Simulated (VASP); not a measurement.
```
CELL_PARAMETERS angstrom
      4.13017     0.00000     0.00000
     -2.06509     3.57684     0.00000
      0.00000     0.00000     7.40048
ATOMIC_POSITIONS crystal
  Cu 0.66667 0.33333 0.59246
  Cu 0.33333 0.66667 0.40754
  I  0.33333 0.66667 0.75664
  I  0.66667 0.33333 0.24336
```

Method: r2SCAN meta-GGA, VASP's PBE PAW potentials (set 64) (plane waves; VASP). Numerical set-up: 400 eV cut-off, 7×7×4 Γ-centred mesh, tetrahedra with Blöchl corrections, potentials Cu I.

Unless said otherwise, spin-orbit coupling is left out, though it shifts the bands of the heavy elements here.

Q: Tabulate the total density of states (states/eV per cell) against energy (eV; zero at the valence-band maximum or, without a gap, the Fermi level).

A: 
```
E (eV) | DOS (states/eV)
    -9.93 |  0.00
    -9.70 |  0.00
    -9.36 |  0.00
    -9.13 |  0.00
    -8.90 |  0.00
    -8.56 |  0.00
    -8.33 |  0.00
    -8.10 |  0.00
    -7.87 |  0.00
    -7.53 |  0.00
    -7.30 |  0.00
    -7.07 |  0.00
    -6.73 |  0.00
    -6.50 |  0.00
    -6.27 |  0.00
    -5.93 |  0.00
    -5.70 |  0.13
    -5.47 | ###### 2.27
    -5.25 | ####################### 9.27
    -4.90 | #### 1.73
    -4.67 | ### 1.27
    -4.45 | ### 1.06
    -4.10 | ############# 5.40
    -3.87 | ############## 5.52
    -3.65 | ###################### 8.91
    -3.30 | ############# 5.31
    -3.07 |  0.01
    -2.85 |  0.00
    -2.50 |  0.00
    -2.27 | ##### 1.93
    -2.05 | ############################ 11.1
    -1.82 | ############################## 12.0
    -1.47 | ##################### 8.33
    -1.25 | ############################## 12.0
    -1.02 | ################### 7.64
    -0.67 | ########### 4.27
    -0.45 | ################# 6.66
    -0.22 | ############# 5.04
     0.13 |  0.00
     0.35 |  0.00
     0.58 |  0.00
     0.93 |  0.00
     1.15 |  0.00
     1.38 |  0.00
     1.61 |  0.00
     1.95 |  0.00
     2.18 |  0.00
     2.41 |  0.03
     2.75 |  0.14
     2.98 | ## 0.63
     3.21 | ##### 1.85
     3.55 | ########## 3.94
     3.78 | ####### 2.73
     4.01 | ############ 4.79
     4.24 | ###### 2.60
     4.58 | ######### 3.43
     4.81 | ### 1.31
     5.04 | ### 1.15
     5.38 | ## 0.61
     5.61 | ########## 3.90
```
Within 2 eV below the valence-band maximum the largest weight inside VASP's projection spheres is Cu d.

The structure comes from a computed database's CuI entry (P-3m1); how it stands against other phases isn't given here. It was relaxed first.
